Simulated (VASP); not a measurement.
InP (zinc blende), at 1.04 of the tabulated volume:

```
InP
1.0
    0.00000     2.97362     2.97362
    2.97362     0.00000     2.97362
    2.97362     2.97362     0.00000
In P
1 1
Direct
  0.00000   0.00000   0.00000
  0.25000   0.25000   0.25000
```

The lowest empty band near Γ, direction [100], from mBJ (TB09) with spin-orbit coupling in VASP (PAW); its two spin partners are averaged. The gap over the points computed is 1.40 eV, and the next band on that side lies 3.02 eV away at the edge.

Run with 400 eV cut-off, 9×9×9 Γ-centred mesh, Gaussian smearing of 0.050 eV, potentials In_d P.

| distance from the edge in k (1/Å) | distance in energy (meV) |
|---|---|
| 0.012 | 5.0 |
| 0.018 | 11.3 |
| 0.025 | 21.6 |
| 0.035 | 41.8 |
| 0.050 | 82.9 |
| 0.070 | 154.9 |

Q: Fit E(1 + αE) = ħ²k²/2m* (ħ²/2m0 = 3.810 eV Å²) and predict the row at 0.095 1/Å.

A: Least squares on the energies gives the electron mass m* = 0.108 m0 and α = 0.72 per eV, and so 266.1 meV. The run gave 265.6 meV, -0.5 meV from the fit. So light an electron mass at Γ grows with the gap.

Left out are points under 3 meV from the edge, since the levels carry 0.1 meV, and points farther than half the way to the next band.

The compound is InP in the zinc blende structure. The cell was not relaxed at this level.
